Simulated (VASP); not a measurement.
Calculation: LDA (Ceperley-Alder, Perdew-Zunger), VASP's LDA PAW potentials (set 64) (plane waves; VASP).

A VASP calculation is set up with these files.

### POSCAR
```
Nb3Sn
5.4193370
  1.0000000000   0.0000000000   0.0000000000
  0.0000000000   1.0000000000   0.0000000000
  0.0000000000   0.0000000000   1.0000000000
Nb Sn
6 2
Cart
  0.2500000000   0.0000000000   0.5000000000
  0.7500000000   0.0000000000   0.5000000000
  0.5000000000   0.7500000000   0.0000000000
  0.5000000000   0.2500000000   0.0000000000
  0.0000000000   0.5000000000   0.7500000000
  0.0000000000   0.5000000000   0.2500000000
  0.0000000000   0.0000000000   0.0000000000
  0.5000000000   0.5000000000   0.5000000000
```

**KPOINTS**
```
Automatic mesh
0
Gamma
2 2 2
0 0 0
```

**INCAR**
```
SYSTEM=Nb3Sn
PREC=Accurate; ENCUT=150; LREAL=.False.
LASPH=.True.
EDIFF=1E-6; NELM=100; ALGO=Normal
LMAXMIX=4
ISMEAR=1; SIGMA=0.272
ISIF=2
LWAVE=.False.; LCHARG=.False.
```

POTCAR, in this order: Nb_sv Sn_d (LDA.64 set). Program: vasp_std.

The resulting files:

**OSZICAR**
```
       N       E                     dE             d eps       ncg     rms          rms(c)
DAV:   1     0.646154930086E+03    0.64615E+03   -0.31367E+04   568   0.824E+02
DAV:   2    -0.387409738542E+01   -0.65003E+03   -0.63530E+03   564   0.320E+02
DAV:   3    -0.659707549939E+02   -0.62097E+02   -0.60180E+02   658   0.804E+01
DAV:   4    -0.691443603547E+02   -0.31736E+01   -0.31504E+01   664   0.173E+01
DAV:   5    -0.692870551583E+02   -0.14269E+00   -0.14261E+00   672   0.328E+00    0.207E+02
DAV:   6    -0.516242177493E+02    0.17663E+02   -0.27964E+01   561   0.223E+01    0.140E+02
DAV:   7    -0.502123546570E+02    0.14119E+01   -0.45425E+01   609   0.283E+01    0.120E+01
DAV:   8    -0.481619795487E+02    0.20504E+01   -0.12857E+01   561   0.124E+01    0.267E+00
DAV:   9    -0.481792933282E+02   -0.17314E-01   -0.32327E-01   616   0.200E+00    0.116E+00
DAV:  10    -0.481810853153E+02   -0.17920E-02   -0.20657E-02   665   0.447E-01    0.521E-01
DAV:  11    -0.481812346685E+02   -0.14935E-03   -0.34592E-03   608   0.215E-01    0.112E-01
DAV:  12    -0.481811693069E+02    0.65362E-04   -0.21205E-04   616   0.662E-02    0.667E-02
DAV:  13    -0.481811586354E+02    0.10672E-04   -0.52710E-05   600   0.257E-02    0.186E-02
DAV:  14    -0.481811587355E+02   -0.10006E-06   -0.21882E-06   456   0.441E-03
   1 F= -.48181159E+02 E0= -.48151853E+02  d E =-.879185E-01
```

OUTCAR:
```
------------------------ aborting loop because EDIFF is reached ----------------------------------------
  FORCE on cell =-STRESS in cart. coord.  units (eV):
  Direction    XX          YY          ZZ          XY          YZ          ZX
  --------------------------------------------------------------------------------------
  Total     -370.2245839   -370.2245839   -370.2245839      0.0000000     -0.0000000     -0.0000000
  in kB    -3726.8109345  -3726.8109345  -3726.8109345      0.0000000     -0.0000000     -0.0000000
  external PRESSURE =   -3726.8109345 kB  Pullay stress =       0.0000000 kB
  volume of cell :      159.16
      direct lattice vectors                 reciprocal lattice vectors
     5.419337000  0.000000000  0.000000000     0.184524417  0.000000000  0.000000000
     0.000000000  5.419337000  0.000000000     0.000000000  0.184524417  0.000000000
     0.000000000  0.000000000  5.419337000     0.000000000  0.000000000  0.184524417
 POSITION                                       TOTAL-FORCE (eV/Angst)
 -----------------------------------------------------------------------------------
      1.35483      0.00000      2.70967        -0.000000     -0.000000      0.000000
      4.06450      0.00000      2.70967         0.000000     -0.000000      0.000000
      2.70967      4.06450      0.00000        -0.000000      0.000000     -0.000000
      2.70967      1.35483      0.00000        -0.000000     -0.000000      0.000000
      0.00000      2.70967      4.06450         0.000000      0.000000     -0.000000
      0.00000      2.70967      1.35483         0.000000      0.000000      0.000000
      0.00000      0.00000      0.00000         0.000000      0.000000     -0.000000
      2.70967      2.70967      2.70967         0.000000      0.000000     -0.000000
 -----------------------------------------------------------------------------------
    total drift:                                0.000000     -0.000000     -0.000000
  FREE ENERGIE OF THE ION-ELECTRON SYSTEM (eV)
  ---------------------------------------------------
  free  energy   TOTEN  =       -48.1811587355 eV

  energy  without entropy=      -48.0932402854  energy(sigma->0) =      -48.15185259
```
(Selected blocks of OUTCAR.)

The cut-off of 150 eV is far too low for these potentials: the total energy is far from converged, and the huge negative pressure is almost all Pulay error, not a property of Nb3Sn. Such an error pulls relaxed volumes low.

The structure comes from a computed database's Nb3Sn entry; how it stands against other phases isn't given here. The cell was not relaxed at this level and is somewhat larger than Nb3Sn's equilibrium cell. The k-mesh is coarse (spacing up to 0.58 per Å, 2π included), so the numbers may not be converged in it. The run is one of a series of settings (ENCUT = 150, GGA removed, ISMEAR = 1, SIGMA = 0.272, KPOINTS 2×2×2 Γ-centred mesh, POTCAR Nb_sv Sn_d (LDA.64 set) against the base run), some of them coarse on purpose.
